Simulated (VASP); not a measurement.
# From one sheet to two: SnS monolayer, part 4 of 6

What are the lattice, gap and band positions of SnS monolayer, and what does a second sheet change?

VASP 6.6.1, plane waves and PAW; the level of theory is named at each step.

So far, least gap on mesh and path (eV): step 4 (vacuum level and density of states, PBE with D3(BJ)) 1.66; step 7 (with spin-orbit coupling) 1.58.

## (8) A rigid stacking

This step: PBE with D3(BJ); plane waves and PAW (Sn, S) (VASP 6.6.1).

System of this step: bilayer of SnS monolayer. The cell holds 8 atoms: 4 Sn and 4 S. Its edges and angles: a = 4.346 Å, b = 4.068 Å, c = 25.971 Å, α = 90.0°, β = 90.0°, γ = 90.0°. upper sheet same orientation, shifted by (0.00, 0.00). Vacuum lies along c.

Two rigid sheets are set at a typed distance in several high-symmetry stackings, to find where to start. The upper sheet is shifted or turned in the plane and never flipped over.

Contents of INCAR:

```
SYSTEM = SnS
PREC = Normal
ENCUT = 350
EDIFF = 1E-05
NELM = 120
ISMEAR = 0
SIGMA = 0.03
LREAL = .FALSE.
ALGO = Fast
GGA = PE
IVDW = 12
NBANDS = 28
LORBIT = 11
LWAVE = .FALSE.
LCHARG = .FALSE.
KPAR = 4
IDIPOL = 3
LDIPOL = .TRUE.
DIPOL = 0.5 0.5 0.5
```

Contents of POSCAR:

```
SnS
1.0
    4.3456146273      0.0000000000      0.0000000000
    0.0000000000      4.0676482876      0.0000000000
    0.0000000000      0.0000000000     25.9711523112
Sn S
4 4
Direct
    0.1064251900      0.0000000000      0.4403184000
    0.6064251900      0.5000000000      0.3272862100
    0.1064251900      0.0000000000      0.6727137900
    0.6064251900      0.5000000000      0.5596816000
    0.5135748100      0.5000000000      0.4260330800
    0.0135748100      0.0000000000      0.3415715200
    0.5135748100      0.5000000000      0.6584284800
    0.0135748100      0.0000000000      0.5739669200
```

Contents of KPOINTS:

```
Automatic mesh
0
Gamma
7 8 1
0 0 0
```

PAW data sets: Sn and S (PBE family, release 64).

The run is started by

```
mpirun -np 4 vasp_std
```

What it wrote:

```text
[banner, memory and clock lines left out]
running    4 mpi-ranks, on    1 nodes
 distrk:  each k-point on    1 cores,    4 groups
 distr:  one band on    1 cores,    1 groups

 POSCAR found type information on POSCAR SnS
 POSCAR found :  2 types and       8 ions
 LDA part: xc-table for (Slater+PW92), standard interpolation
 POSCAR, INCAR and KPOINTS ok, starting setup
 FFT: planning ... GRIDC
 FFT: planning ... GRID_SOFT
 FFT: planning ... GRID
 WAVECAR not read
 entering main loop
       N       E                     dE             d eps       ncg     rms          rms(c)
DAV:   1     0.233347810377E+03    0.23335E+03   -0.10818E+04  1120   0.773E+02
DAV:   2     0.390770568429E+00   -0.23296E+03   -0.22644E+03  1620   0.165E+02
DAV:   3    -0.349949703446E+02   -0.35386E+02   -0.34838E+02  1304   0.699E+01
DAV:   4    -0.367711192820E+02   -0.17761E+01   -0.17673E+01  1576   0.177E+01
DAV:   5    -0.368212589631E+02   -0.50140E-01   -0.50093E-01  1528   0.304E+00    0.112E+01
RMM:   6    -0.351110033927E+02    0.17103E+01   -0.35965E+00  1138   0.595E+00    0.716E+00
RMM:   7    -0.351833579874E+02   -0.72355E-01   -0.24781E+00  1209   0.462E+00    0.286E+00
RMM:   8    -0.351227494266E+02    0.60609E-01   -0.60884E-01  1164   0.288E+00    0.719E-01
RMM:   9    -0.351013016430E+02    0.21448E-01   -0.63919E-02  1385   0.105E+00    0.152E-01
RMM:  10    -0.351034235173E+02   -0.21219E-02   -0.26923E-02  1655   0.480E-01    0.163E-01
RMM:  11    -0.351031752672E+02    0.24825E-03   -0.96140E-03  1345   0.344E-01    0.106E-01
RMM:  12    -0.351026416870E+02    0.53358E-03   -0.12593E-03  1434   0.150E-01    0.553E-02
RMM:  13    -0.351031334292E+02   -0.49174E-03   -0.10267E-03  1443   0.100E-01    0.477E-02
RMM:  14    -0.351032992278E+02   -0.16580E-03   -0.26335E-04  1543   0.487E-02    0.366E-02
RMM:  15    -0.351034778347E+02   -0.17861E-03   -0.37651E-05  1166   0.248E-02    0.125E-02
RMM:  16    -0.351035327733E+02   -0.54939E-04   -0.26968E-05  1089   0.186E-02    0.523E-03
RMM:  17    -0.351035771434E+02   -0.44370E-04   -0.10261E-05  1023   0.102E-02    0.301E-03
RMM:  18    -0.351036060775E+02   -0.28934E-04   -0.21431E-05  1036   0.137E-02    0.107E-02
RMM:  19    -0.351036321020E+02   -0.26025E-04   -0.36345E-06   879   0.748E-03    0.320E-03
RMM:  20    -0.351036643719E+02   -0.32270E-04   -0.49352E-06   919   0.705E-03    0.429E-03
RMM:  21    -0.351036818968E+02   -0.17525E-04   -0.14530E-06   622   0.381E-03    0.165E-03
RMM:  22    -0.351036878017E+02   -0.59049E-05   -0.68807E-07   516   0.346E-03
   1 F= -.37231647E+02 E0= -.37231647E+02  d E =-.200105E-12
```

The job ended after 17 s (4 MPI ranks of AMD EPYC 9R45, shared host; peak memory 1.1 GiB).

From OUTCAR (step 8):

```text
   k-points           NKPTS =     20   k-points in BZ     NKDIM =     20   number of bands    NBANDS=     28

   ENCUT  =  350.0 eV  25.72 Ry    5.07 a.u.   6.63  6.20 39.62*2*pi/ulx,y,z

   NELECT =      40.0000    total number of electrons

 E-fermi :  -0.5134

 k-point     1 :       0.0000    0.0000    0.0000
  band No.  band energies     occupation
    ...
     16      -2.5016      2.00000
     17      -2.4796      2.00000
     18      -2.4089      2.00000
     19      -1.3212      2.00000
     20      -0.6514      2.00000
     21       0.5250      0.00000
     22       1.7132      0.00000
     23       2.2653      0.00000
     24       2.4870      0.00000
     25       2.8479      0.00000
    ...

 Edisp (eV)   -2.12796

  Total      -0.50107    -0.71247     0.93743     0.00000     0.00000     0.00000
  in kB      -1.74872    -2.48650     3.27163     0.00000     0.00000     0.00000
  external pressure =       -0.32 kB  Pullay stress =        0.00 kB

 POSITION                                       TOTAL-FORCE (eV/Angst)
 -----------------------------------------------------------------------------------
      0.46248      0.00000     11.43558        -0.054890      0.000000     -0.010320
      2.63529      2.03382      8.50000         0.033199      0.000000     -0.051287
      0.46248      0.00000     17.47115         0.033199      0.000000      0.051287
      2.63529      2.03382     14.53558        -0.054890      0.000000      0.010320
      2.23180      2.03382     11.06457         0.044192      0.000000      0.052574
      0.05899      0.00000      8.87101        -0.022501      0.000000     -0.082734
      2.23180      2.03382     17.10015        -0.022501      0.000000      0.082734
      0.05899      0.00000     14.90658         0.044192      0.000000     -0.052574
 -----------------------------------------------------------------------------------
    total drift:                                0.001210      0.000000      0.000008

  FREE ENERGIE OF THE ION-ELECTRON SYSTEM (eV)
  ---------------------------------------------------
  free  energy   TOTEN  =       -37.2316467218 eV

  energy  without entropy=      -37.2316467218  energy(sigma->0) =      -37.23164672

 vacuum level on the upper side and lower side of the slab         3.704         3.704

[... 4 parts as in an earlier step ...]

[... 12 further parts left out ...]
```

This step gave:

* electronic cycles: 22
* electrons: 40
* free energy (TOTEN): -37.23 eV
* Fermi energy: -0.5134 eV
* gap on the k-mesh: 1.149 eV
* least direct gap on the k-mesh: 1.176 eV

Force by atom:

| atom | x (eV/Å) | y (eV/Å) | z (eV/Å) | size |
| --- | --- | --- | --- | --- |
| Sn1 | -0.0549 | 0.0000 | -0.0103 | 0.0559 |
| Sn2 | 0.0332 | 0.0000 | -0.0513 | 0.0611 |
| Sn3 | 0.0332 | 0.0000 | 0.0513 | 0.0611 |
| Sn4 | -0.0549 | 0.0000 | 0.0103 | 0.0559 |
| S5 | 0.0442 | 0.0000 | 0.0526 | 0.0687 |
| S6 | -0.0225 | 0.0000 | -0.0827 | 0.0857 |
| S7 | -0.0225 | 0.0000 | 0.0827 | 0.0857 |
| S8 | 0.0442 | 0.0000 | -0.0526 | 0.0687 |

Energy at zero smearing: -37.23165 eV.

## (9) A rigid stacking

INCAR is that of step 8.

Contents of POSCAR:

```
SnS
1.0
    4.3456146273      0.0000000000      0.0000000000
    0.0000000000      4.0676482876      0.0000000000
    0.0000000000      0.0000000000     25.9711523112
Sn S
4 4
Direct
    0.1064251900      0.0000000000      0.4403184000
    0.6064251900      0.5000000000      0.3272862100
    0.6064251900      0.0000000000      0.6727137900
    0.1064251900      0.5000000000      0.5596816000
    0.5135748100      0.5000000000      0.4260330800
    0.0135748100      0.0000000000      0.3415715200
    0.0135748100      0.5000000000      0.6584284800
    0.5135748100      0.0000000000      0.5739669200
```

KPOINTS is that of step 8.

The run is started by

```
mpirun -np 4 vasp_std
```

What it wrote:

```text
[... set-up lines as in an earlier step ...]
 entering main loop
       N       E                     dE             d eps       ncg     rms          rms(c)
DAV:   1     0.233760480690E+03    0.23376E+03   -0.10803E+04  1120   0.773E+02
DAV:   2     0.732896176602E+00   -0.23303E+03   -0.22623E+03  1600   0.165E+02
DAV:   3    -0.350944220639E+02   -0.35827E+02   -0.35339E+02  1316   0.704E+01
DAV:   4    -0.368561538170E+02   -0.17617E+01   -0.17544E+01  1576   0.176E+01
[...]
RMM:  20    -0.352064346348E+02   -0.15872E-04   -0.10037E-06   583   0.389E-03    0.778E-04
RMM:  21    -0.352064540877E+02   -0.19453E-04   -0.22670E-06   706   0.466E-03    0.601E-04
RMM:  22    -0.352064554422E+02   -0.13545E-05   -0.37180E-07   433   0.335E-03
   1 F= -.37324143E+02 E0= -.37324143E+02  d E =-.110882E-15
```

Elapsed: 17 s, on 4 MPI ranks; peak memory 1.1 GiB; 68 s of CPU time.

From OUTCAR (step 9):

```text
 Edisp (eV)   -2.11769

  Total      -1.33609    -1.23853    -0.79266     0.00000     0.00000     0.00000
  in kB      -4.66293    -4.32247    -2.76639     0.00000     0.00000     0.00000
  external pressure =       -3.92 kB  Pullay stress =        0.00 kB

 POSITION                                       TOTAL-FORCE (eV/Angst)
 -----------------------------------------------------------------------------------
      0.46248      0.00000     11.43558        -0.034860      0.000000      0.057416
      2.63529      2.03382      8.50000         0.001175      0.000000      0.025899
      2.63529      0.00000     17.47115         0.001175      0.000000     -0.025899
      0.46248      2.03382     14.53558        -0.034860      0.000000     -0.057416
      2.23180      2.03382     11.06457         0.049485      0.000000      0.129462
      0.05899      0.00000      8.87101        -0.015800      0.000000     -0.016252
      0.05899      2.03382     17.10015        -0.015800      0.000000      0.016252
      2.23180      0.00000     14.90658         0.049485      0.000000     -0.129462
 -----------------------------------------------------------------------------------
    total drift:                                0.001174      0.000000      0.000008

  FREE ENERGIE OF THE ION-ELECTRON SYSTEM (eV)
  ---------------------------------------------------
  free  energy   TOTEN  =       -37.3241431766 eV

  energy  without entropy=      -37.3241431766  energy(sigma->0) =      -37.32414318

[... 2 parts as in an earlier step ...]

[... 1 further part left out ...]
[key lines of the parts left out:]
E-fermi :  -0.5808
```

Energy at zero smearing: -37.32414 eV.

## (10) A rigid stacking

INCAR is that of step 9.

Contents of POSCAR:

```
SnS
1.0
    4.3456146273      0.0000000000      0.0000000000
    0.0000000000      4.0676482876      0.0000000000
    0.0000000000      0.0000000000     25.9711523112
Sn S
4 4
Direct
    0.1064251900      0.0000000000      0.4403184000
    0.6064251900      0.5000000000      0.3272862100
    0.1064251900      0.5000000000      0.6727137900
    0.6064251900      0.0000000000      0.5596816000
    0.5135748100      0.5000000000      0.4260330800
    0.0135748100      0.0000000000      0.3415715200
    0.5135748100      0.0000000000      0.6584284800
    0.0135748100      0.5000000000      0.5739669200
```

KPOINTS is that of step 9.

The run is started by

```
mpirun -np 4 vasp_std
```

What it wrote:

```text
[... set-up lines as in an earlier step ...]
 entering main loop
       N       E                     dE             d eps       ncg     rms          rms(c)
DAV:   1     0.233715512931E+03    0.23372E+03   -0.10808E+04  1120   0.772E+02
DAV:   2     0.335060534478E+00   -0.23338E+03   -0.22711E+03  1616   0.165E+02
DAV:   3    -0.351525170290E+02   -0.35488E+02   -0.34992E+02  1316   0.699E+01
DAV:   4    -0.368863822521E+02   -0.17339E+01   -0.17273E+01  1584   0.175E+01
[...]
RMM:  20    -0.352346288007E+02   -0.15055E-04   -0.10706E-06   597   0.406E-03    0.855E-04
RMM:  21    -0.352346477104E+02   -0.18910E-04   -0.21018E-06   705   0.454E-03    0.560E-04
RMM:  22    -0.352346492948E+02   -0.15844E-05   -0.37755E-07   432   0.332E-03
   1 F= -.37357993E+02 E0= -.37357993E+02  d E =-.244755E-11
```

It took 17 s on 4 MPI ranks; peak memory 1.1 GiB; 66 s of CPU time.

From OUTCAR (step 10):

```text
 Edisp (eV)   -2.12334

  Total      -1.14089    -1.31949    -0.85730     0.00000     0.00000     0.00000
  in kB      -3.98169    -4.60502    -2.99199     0.00000     0.00000     0.00000
  external pressure =       -3.86 kB  Pullay stress =        0.00 kB

 POSITION                                       TOTAL-FORCE (eV/Angst)
 -----------------------------------------------------------------------------------
      0.46248      0.00000     11.43558         0.024594      0.000000      0.124879
      2.63529      2.03382      8.50000         0.003137      0.000000      0.014295
      0.46248      2.03382     17.47115         0.003137      0.000000     -0.014295
      2.63529      0.00000     14.53558         0.024594      0.000000     -0.124879
      2.23180      2.03382     11.06457        -0.011891      0.000000      0.129061
      0.05899      0.00000      8.87101        -0.015840      0.000000     -0.021231
      2.23180      0.00000     17.10015        -0.015840      0.000000      0.021231
      0.05899      2.03382     14.90658        -0.011891      0.000000     -0.129061
 -----------------------------------------------------------------------------------
    total drift:                                0.001306      0.000000      0.000008

  FREE ENERGIE OF THE ION-ELECTRON SYSTEM (eV)
  ---------------------------------------------------
  free  energy   TOTEN  =       -37.3579928559 eV

  energy  without entropy=      -37.3579928559  energy(sigma->0) =      -37.35799286

[... 2 parts as in an earlier step ...]

[... 1 further part left out ...]
[key lines of the parts left out:]
E-fermi :  -0.8440
```

Energy at zero smearing: -37.35799 eV.

## (11) A rigid stacking

INCAR is that of step 10.

Contents of POSCAR:

```
SnS
1.0
    4.3456146273      0.0000000000      0.0000000000
    0.0000000000      4.0676482876      0.0000000000
    0.0000000000      0.0000000000     25.9711523112
Sn S
4 4
Direct
    0.1064251900      0.0000000000      0.4403184000
    0.6064251900      0.5000000000      0.3272862100
    0.6064251900      0.5000000000      0.6727137900
    0.1064251900      0.0000000000      0.5596816000
    0.5135748100      0.5000000000      0.4260330800
    0.0135748100      0.0000000000      0.3415715200
    0.0135748100      0.0000000000      0.6584284800
    0.5135748100      0.5000000000      0.5739669200
```

KPOINTS is that of step 10.

The run is started by

```
mpirun -np 4 vasp_std
```

What it wrote:

```text
[... set-up lines as in an earlier step ...]
 entering main loop
       N       E                     dE             d eps       ncg     rms          rms(c)
DAV:   1     0.234901807481E+03    0.23490E+03   -0.10804E+04  1120   0.773E+02
DAV:   2     0.120621429521E+01   -0.23370E+03   -0.22723E+03  1604   0.166E+02
DAV:   3    -0.347375490324E+02   -0.35944E+02   -0.35348E+02  1320   0.699E+01
DAV:   4    -0.365089848681E+02   -0.17714E+01   -0.17627E+01  1556   0.176E+01
[...]
RMM:  20    -0.348530114941E+02   -0.17197E-04   -0.13971E-06   596   0.405E-03    0.100E-03
RMM:  21    -0.348530286775E+02   -0.17183E-04   -0.20293E-06   662   0.442E-03    0.690E-04
RMM:  22    -0.348530307419E+02   -0.20643E-05   -0.47534E-07   435   0.342E-03
   1 F= -.36968323E+02 E0= -.36968323E+02  d E =-.151592E-12
```

The job ended after 17 s (4 MPI ranks; peak memory 1.1 GiB).

From OUTCAR (step 11):

```text
 Edisp (eV)   -2.11529

  Total      -1.76447    -1.80443     3.66151     0.00000     0.00000     0.00000
  in kB      -6.15798    -6.29744    12.77864     0.00000     0.00000     0.00000
  external pressure =        0.11 kB  Pullay stress =        0.00 kB

 POSITION                                       TOTAL-FORCE (eV/Angst)
 -----------------------------------------------------------------------------------
      0.46248      0.00000     11.43558        -0.040482      0.000000     -0.830144
      2.63529      2.03382      8.50000         0.015784     -0.000000     -0.033857
      2.63529      2.03382     17.47115         0.015784     -0.000000      0.033857
      0.46248      0.00000     14.53558        -0.040482      0.000000      0.830144
      2.23180      2.03382     11.06457         0.079711      0.000000      0.230280
      0.05899      0.00000      8.87101        -0.055013      0.000000     -0.205951
      0.05899      0.00000     17.10015        -0.055013      0.000000      0.205951
      2.23180      2.03382     14.90658         0.079711      0.000000     -0.230280
 -----------------------------------------------------------------------------------
    total drift:                                0.001141      0.000000      0.000008

  FREE ENERGIE OF THE ION-ELECTRON SYSTEM (eV)
  ---------------------------------------------------
  free  energy   TOTEN  =       -36.9683233743 eV

  energy  without entropy=      -36.9683233743  energy(sigma->0) =      -36.96832337

[... 2 parts as in an earlier step ...]

[... 1 further part left out ...]
[key lines of the parts left out:]
E-fermi :  -0.3219
```

Energy at zero smearing: -36.96832 eV.

## (12) A rigid stacking

INCAR is that of step 11.

Contents of POSCAR:

```
SnS
1.0
    4.3456146273      0.0000000000      0.0000000000
    0.0000000000      4.0676482876      0.0000000000
    0.0000000000      0.0000000000     25.9711523112
Sn S
4 4
Direct
    0.1064251900      0.0000000000      0.4403184000
    0.6064251900      0.5000000000      0.3272862100
    0.8935748100      0.0000000000      0.6727137900
    0.3935748100      0.5000000000      0.5596816000
    0.5135748100      0.5000000000      0.4260330800
    0.0135748100      0.0000000000      0.3415715200
    0.4864251900      0.5000000000      0.6584284800
    0.9864251900      0.0000000000      0.5739669200
```

KPOINTS is that of step 11.

The run is started by

```
mpirun -np 4 vasp_std
```

What it wrote:

```text
[... set-up lines as in an earlier step ...]
 entering main loop
       N       E                     dE             d eps       ncg     rms          rms(c)
DAV:   1     0.233778628470E+03    0.23378E+03   -0.10818E+04  1120   0.773E+02
DAV:   2     0.955164283657E-01   -0.23368E+03   -0.22743E+03  1628   0.165E+02
DAV:   3    -0.350225906626E+02   -0.35118E+02   -0.34609E+02  1320   0.698E+01
DAV:   4    -0.367329853839E+02   -0.17104E+01   -0.17030E+01  1560   0.174E+01
[...]
RMM:  20    -0.350624411484E+02   -0.17778E-04   -0.14526E-06   653   0.440E-03    0.336E-03
RMM:  21    -0.350624604156E+02   -0.19267E-04   -0.15884E-06   627   0.415E-03    0.743E-04
RMM:  22    -0.350624645299E+02   -0.41143E-05   -0.72470E-07   503   0.352E-03
   1 F= -.37181564E+02 E0= -.37181564E+02  d E =-.991940E-19
```

Run time: 17 s. Hardware: 4 MPI ranks; peak memory 1.1 GiB; 66 s of CPU time.

OUTCAR, selected parts (step 12):

```text
 Edisp (eV)   -2.11910

  Total      -0.83136    -0.81248     0.78520     0.00000     0.00000    -0.26416
  in kB      -2.90146    -2.83556     2.74034     0.00000     0.00000    -0.92192
  external pressure =       -1.00 kB  Pullay stress =        0.00 kB

 POSITION                                       TOTAL-FORCE (eV/Angst)
 -----------------------------------------------------------------------------------
      0.46248      0.00000     11.43558        -0.114607      0.000000     -0.102767
      2.63529      2.03382      8.50000         0.003174      0.000000     -0.023314
      3.88313      0.00000     17.47115        -0.003174      0.000000      0.023314
      1.71032      2.03382     14.53558         0.114607      0.000000      0.102767
      2.23180      2.03382     11.06457         0.132759      0.000000     -0.003715
      0.05899      0.00000      8.87101         0.009988      0.000000     -0.032779
      2.11382      2.03382     17.10015        -0.009988      0.000000      0.032779
      4.28662      0.00000     14.90658        -0.132759      0.000000      0.003715
 -----------------------------------------------------------------------------------
    total drift:                                0.000000      0.000000     -0.000000

  FREE ENERGIE OF THE ION-ELECTRON SYSTEM (eV)
  ---------------------------------------------------
  free  energy   TOTEN  =       -37.1815640844 eV

  energy  without entropy=      -37.1815640844  energy(sigma->0) =      -37.18156408

[... 2 parts as in an earlier step ...]

[... 1 further part left out ...]
[key lines of the parts left out:]
E-fermi :  -0.5140
```

Energy at zero smearing: -37.18156 eV.

[end of part 4 of 6]

[Lines on the potential files, build, host, timing and source positions are cut from VASP's logs without a mark.]

[Logs are printed without paths, hosts, clocks, repeated set-up lines and the standing remarks that a program may print on its own settings, such as how far it seeks lower states.]

[Hosts, paths, dates, database ids (printed as entryN), source tags and the programs' standing remarks are cut or masked in the printed files.]

[Runs that stopped without an error message from VASP are left out.]

[In band tables of VASP the shares of atoms and orbitals are scaled to a sum of 1 inside the atoms' spheres.]
